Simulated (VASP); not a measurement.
Computed with PBE GGA, VASP's PBE PAW potentials (set 64) (plane waves; VASP).

VASP ran on this input.

File KPOINTS:
```
K-points
0
Gamma
  6 6 6
```

File POSCAR:
```
TiPbO3
1
    3.9690500000     0.0000000000     0.0000000000
    0.0000000000     3.9690500000     0.0000000000
    0.0000000000     0.0000000000     3.9690500000
Ti Pb O
1 1 3
Direct
  0.5000000000   0.5000000000   0.5000000000
  0.0000000000   0.0000000000   0.0000000000
  0.5000000000   0.0000000000   0.5000000000
  0.0000000000   0.5000000000   0.5000000000
  0.5000000000   0.5000000000   0.0000000000
```

INCAR:
```
# general
SYSTEM  = TiPbO3
PREC    = Accurate
ENCUT   = 400   # plane-wave cut-off (eV)
LREAL   = .False.   # projection in real space or not
LASPH   = .True.   # aspherical one-centre terms

# electronic loop
EDIFF   = 1E-6   # SCF stop (eV)
NELM    = 100
ALGO    = Normal   # blocked Davidson
LMAXMIX = 4   # l cut-off of mixed one-centre charges

# smearing
ISMEAR  = 0
SIGMA   = 0.01   # width (eV)

# functional
GGA     = PE

# ions
IBRION  = 2
NSW     = 50
ISIF    = 3
EDIFFG  = -0.01

# output
LWAVE   = .False.
LCHARG  = .False.
```

POTCAR, in this order: Ti_sv Pb_d O (PBE.64 set). Program: vasp_std.

At this cut-off the stress carries a Pulay error, which pulls relaxed volumes low. Energy and stress use the plane-wave basis of the starting cell. Unless said otherwise, spin-orbit coupling is left out, though it shifts the bands of the heavy elements here.

Problem. What does the run give for the energy per atom (σ→0), volume per atom, band gap (on the k-mesh)?

Solution. 
```yaml
energy per atom (σ→0): -7.558 eV/atom
band gap (on the k-mesh): 1.62 eV
volume_per_atom: 12.21 Å^3/atom
```

OSZICAR:
```
...
DAV:   4    -0.377843738571E+02    0.57070E-02   -0.67594E-02  1578   0.201E+00    0.285E-01
DAV:   5    -0.377859095392E+02   -0.15357E-02   -0.87214E-03  1630   0.719E-01    0.186E-01
DAV:   6    -0.377872902106E+02   -0.13807E-02   -0.29506E-03  1472   0.384E-01    0.164E-01
DAV:   7    -0.377879927504E+02   -0.70254E-03   -0.16028E-03  1526   0.264E-01    0.490E-02
DAV:   8    -0.377879896654E+02    0.30850E-05   -0.21338E-04  1586   0.116E-01    0.371E-02
DAV:   9    -0.377879888959E+02    0.76950E-06   -0.44516E-05  1332   0.667E-02    0.294E-03
DAV:  10    -0.377879889799E+02   -0.84020E-07   -0.25134E-06   868   0.169E-02
   3 F= -.37787989E+02 E0= -.37787989E+02  d E =-.235220E-01
```

The structure comes from a computed database's TiPbO3 entry (Pm-3m); how it stands against other phases isn't given here. This run relaxes it. Symmetry was kept, so distortions that lower it aren't found. The run is one of a series of settings (EDIFFG = -0.01, IBRION = 2, ISIF = 3, NSW = 50 against the base run), some of them coarse on purpose.
